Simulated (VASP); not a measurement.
These are PBEsol GGA with spin-orbit coupling, VASP's PBE PAW potentials (set 64) (plane waves; VASP) values and carry that method's errors.

Input for VASP

**INCAR**
```
# general
SYSTEM        = PbI2
PREC          = Accurate
ENCUT         = 300
LREAL         = .FALSE.
LASPH         = .TRUE.

# electronic loop
EDIFF         = 1E-6
NELM          = 100
ALGO          = Normal
LMAXMIX       = 4

# smearing
ISMEAR        = 0
SIGMA         = 0.01

# functional
GGA           = PS
GGA_COMPAT    = .FALSE.

# spin
MAGMOM        = 0.0 0.0 0.0 0.0 0.0 0.0 0.0 0.0 0.0 0.0 0.0 0.0 0.0 0.0 0.0 0.0 0.0 0.0
LSORBIT       = .TRUE.
LNONCOLLINEAR = .TRUE.

# ions
ISIF          = 2

# output
LWAVE         = .FALSE.
LCHARG        = .FALSE.
LORBIT        = 11
```

**POSCAR**
```
PbI2
1
    4.6178400000     0.0000000000     0.0000000000
   -2.3089200000     3.9991670000     0.0000000000
    0.0000000000     0.0000000000    14.5512300000
Pb I
2 4
Direct
  0.6666670000   0.3333330000   0.5001000000
  0.3333330000   0.6666670000   0.0001000000
  0.6666670000   0.3333330000   0.8713500000
  0.3333330000   0.6666670000   0.3713500000
  0.0000000000   0.0000000000   0.1285500000
  0.0000000000   0.0000000000   0.6285500000
```

File KPOINTS:
```
Automatic mesh
0
Gamma
4 4 1
0 0 0
```

POTCAR, in this order: Pb_d I (PBE.64 set). Program: vasp_ncl.

What VASP printed:

### OUTCAR
```
 ion  position               nearest neighbor table
   1  0.667  0.333  0.500-   6 3.26   6 3.26   6 3.26   4 3.26   4 3.26   4 3.26
   2  0.333  0.667  0.000-   5 3.26   5 3.26   5 3.26   3 3.26   3 3.26   3 3.26
   3  0.667  0.333  0.871-   2 3.26   2 3.26   2 3.26
   4  0.333  0.667  0.371-   1 3.26   1 3.26   1 3.26
   5  0.000  0.000  0.129-   2 3.26   2 3.26   2 3.26
   6  0.000  0.000  0.629-   1 3.26   1 3.26   1 3.26
  LATTYP: Found a hexagonal cell.
 ALAT       =     4.6178400000
 C/A-ratio  =     3.1510901201
 Subroutine PRICEL returns:
 Original cell was already a primitive cell.
 Subroutine GETGRP returns: Found 12 space group operations
The static configuration has the point symmetry C_3v.
 The point group associated with its full space group is C_6v.
The dynamic configuration has the point symmetry C_3v.
The overall configuration has the point symmetry C_3v.
 Subroutine INISYM returns: Found 12 space group operations
 Subroutine IBZKPT returns following result:
 Found      4 irreducible k-points:

 Following reciprocal coordinates:
            Coordinates               Weight
  0.000000  0.000000  0.000000      1.000000
  0.250000  0.000000  0.000000      6.000000
  0.500000  0.000000  0.000000      3.000000
  0.250000  0.250000  0.000000      6.000000
   k-points           NKPTS =      4   k-points in BZ     NKDIM =      4   number of bands    NBANDS=     66
   number of dos      NEDOS =    301   number of ions     NIONS =      6
   total plane-waves  NPLWV =  65856
   dimension x,y,z NGX =    28 NGY =   28 NGZ =   84
   dimension x,y,z NGXF=    56 NGYF=   56 NGZF=  168
   ions per type =               2   4
   PREC   = accura    normal or accurate (medium, high low for compatibility)
   ISTART =      0    job   : 0-new  1-cont  2-samecut
   ICHARG =      2    charge: 1-file 2-atom 10-const
   ISPIN  =      1    spin polarized calculation?
   LNONCOLLINEAR =      T non collinear calculations
   LSORBIT =      T    spin-orbit coupling
   INIWAV =      1    electr: 0-lowe 1-rand  2-diag
...
```

OSZICAR:
```
       N       E                     dE             d eps       ncg     rms          rms(c)
DAV:   1     0.432215881896E+03    0.43222E+03   -0.17688E+04   552   0.100E+03
DAV:   2     0.320246890623E+02   -0.40019E+03   -0.38593E+03   624   0.320E+02
DAV:   3    -0.182081393818E+02   -0.50233E+02   -0.49679E+02   712   0.133E+02
DAV:   4    -0.202057659026E+02   -0.19976E+01   -0.19925E+01   694   0.350E+01
DAV:   5    -0.202620511685E+02   -0.56285E-01   -0.56263E-01   734   0.526E+00    0.729E+00
DAV:   6    -0.199572869200E+02    0.30476E+00   -0.48068E-01   724   0.471E+00    0.466E+00
DAV:   7    -0.199454221853E+02    0.11865E-01   -0.17167E-01   744   0.171E+00    0.276E+00
DAV:   8    -0.199523082958E+02   -0.68861E-02   -0.21997E-02   712   0.947E-01    0.551E-01
DAV:   9    -0.199501807966E+02    0.21275E-02   -0.78980E-03   696   0.703E-01    0.262E-01
DAV:  10    -0.199504045201E+02   -0.22372E-03   -0.16452E-03   664   0.174E-01    0.973E-02
DAV:  11    -0.199504668132E+02   -0.62293E-04   -0.17391E-04   680   0.103E-01    0.285E-02
DAV:  12    -0.199504813231E+02   -0.14510E-04   -0.23723E-05   576   0.252E-02    0.149E-02
DAV:  13    -0.199504919035E+02   -0.10580E-04   -0.80145E-06   584   0.172E-02    0.659E-03
DAV:  14    -0.199504929616E+02   -0.10581E-05   -0.13181E-06   448   0.734E-03    0.362E-03
DAV:  15    -0.199504929860E+02   -0.24412E-07   -0.16361E-07   384   0.339E-03
   1 F= -.19950493E+02 E0= -.19950493E+02  d E =-.103396E-19  mag=     0.0000    -0.0000    -0.0000
```

File OUTCAR:
```
------------------------ aborting loop because EDIFF is reached ----------------------------------------
  FORCE on cell =-STRESS in cart. coord.  units (eV):
  Direction    XX          YY          ZZ          XY          YZ          ZX
  --------------------------------------------------------------------------------------
  Total       -1.8813378     -1.8813380     -1.5827386      0.0000000      0.0000000      0.0000000
  in kB      -11.2168068    -11.2168082     -9.4365153      0.0000000      0.0000000      0.0000000
  external PRESSURE =     -10.6233767 kB  Pullay stress =       0.0000000 kB
  volume of cell :      268.73
      direct lattice vectors                 reciprocal lattice vectors
     4.617840000  0.000000000  0.000000000     0.216551461  0.125026037  0.000000000
    -2.308920000  3.999167000  0.000000000     0.000000000  0.250052073  0.000000000
     0.000000000  0.000000000 14.551230000     0.000000000  0.000000000  0.068722713
  FREE ENERGIE OF THE ION-ELECTRON SYSTEM (eV)
  ---------------------------------------------------
  free  energy   TOTEN  =       -19.9504929860 eV

  energy  without entropy=      -19.9504929860  energy(sigma->0) =      -19.95049299

 total charge

# of ion       s       p       d       tot
------------------------------------------
    1        1.482   0.501   9.827  11.810
    2        1.482   0.501   9.827  11.810
    3        1.513   2.743   0.010   4.265
    4        1.513   2.743   0.010   4.265
    5        1.513   2.743   0.010   4.266
    6        1.513   2.743   0.010   4.266
--------------------------------------------------
tot          9.017  11.972  19.693  40.682

 magnetization (x)

# of ion       s       p       d       tot
------------------------------------------
    1        0.000   0.000   0.000   0.000
    2        0.000  -0.000   0.000  -0.000
    3       -0.000   0.000   0.000   0.000
    4        0.000   0.000   0.000   0.000
    5       -0.000   0.000   0.000   0.000
    6       -0.000  -0.000  -0.000  -0.000
--------------------------------------------------
tot         -0.000   0.000   0.000   0.000

 magnetization (y)

# of ion       s       p       d       tot
------------------------------------------
    1       -0.000   0.000   0.000   0.000
    2        0.000   0.000   0.000   0.000
    3        0.000   0.000   0.000   0.000
    4        0.000   0.000  -0.000  -0.000
    5        0.000   0.000   0.000   0.000
    6        0.000   0.000   0.000   0.000
--------------------------------------------------
tot         -0.000   0.000  -0.000  -0.000

 magnetization (z)

# of ion       s       p       d       tot
------------------------------------------
    1       -0.000  -0.000   0.000  -0.000
    2       -0.000  -0.000  -0.000  -0.000
    3        0.000   0.000   0.000   0.000
    4        0.000   0.000   0.000   0.000
    5       -0.000   0.000   0.000   0.000
    6       -0.000   0.000   0.000   0.000
--------------------------------------------------
tot         -0.000   0.000   0.000   0.000

 Ion:    1  E_soc:     -0.8028975

 Ion:    2  E_soc:     -0.8028975

 Ion:    3  E_soc:     -0.2817659

 Ion:    4  E_soc:     -0.2817659

 Ion:    5  E_soc:     -0.2815999

 Ion:    6  E_soc:     -0.2815999
```
(Selected blocks of OUTCAR.)

File OUTCAR:
```
 val. band max:        1.9706826435   @ k =   0.0000   0.0000   0.0000

 cond. band min:       3.5580039520   @ k =   0.0000   0.0000   0.0000


 Fermi energy:         2.0323820644

 k-point     1 :       0.0000    0.0000    0.0000
  band No.  band energies     occupation
      1     -15.5286      1.00000
      2     -15.5286      1.00000
      3     -15.5284      1.00000
      4     -15.5284      1.00000
      5     -15.5275      1.00000
      6     -15.5275      1.00000
      7     -15.5275      1.00000
      8     -15.5275      1.00000
      9     -12.9793      1.00000
     10     -12.9793      1.00000
     11     -12.9790      1.00000
     12     -12.9790      1.00000
     13     -12.9691      1.00000
     14     -12.9691      1.00000
     15     -12.9685      1.00000
     16     -12.9685      1.00000
     17     -12.9626      1.00000
     18     -12.9626      1.00000
     19     -12.9624      1.00000
     20     -12.9624      1.00000
     21     -10.1061      1.00000
     22     -10.1061      1.00000
     23      -9.9974      1.00000
     24      -9.9974      1.00000
     25      -9.6395      1.00000
     26      -9.6395      1.00000
     27      -9.4951      1.00000
     28      -9.4951      1.00000
     29      -4.8999      1.00000
     30      -4.8999      1.00000
     31      -4.7857      1.00000
     32      -4.7857      1.00000
     33      -0.1528      1.00000
     34      -0.1528      1.00000
     35       0.2474      1.00000
     36       0.2474      1.00000
     37       0.3774      1.00000
     38       0.3774      1.00000
     39       0.6659      1.00000
     40       0.6659      1.00000
     41       0.8188      1.00000
     42       0.8188      1.00000
     43       1.1766      1.00000
     44       1.1766      1.00000
     45       1.2075      1.00000
     46       1.2075      1.00000
     47       1.3159      1.00000
     48       1.3159      1.00000
     49       1.3949      1.00000
     50       1.3949      1.00000
     51       1.4562      1.00000
...
```

At this cut-off the stress carries a Pulay error, which pulls relaxed volumes low.

The structure comes from a computed database's PbI2 entry (P6_3mc); how it stands against other phases isn't given here. The cell was not relaxed at this level. The k-mesh is coarse (spacing up to 0.43 per Å, 2π included), so the numbers may not be converged in it. The run is one of a series of settings (GGA_COMPAT = .FALSE., LNONCOLLINEAR = .TRUE., LSORBIT = .TRUE., MAGMOM = 0.0 0.0 0.0 0.0 0.0 0.0 0.0 0.0 0.0 0.0 0.0 0.0 0.0 0.0 0.0 0.0 0.0 0.0, program vasp_ncl against the base run), some of them coarse on purpose.
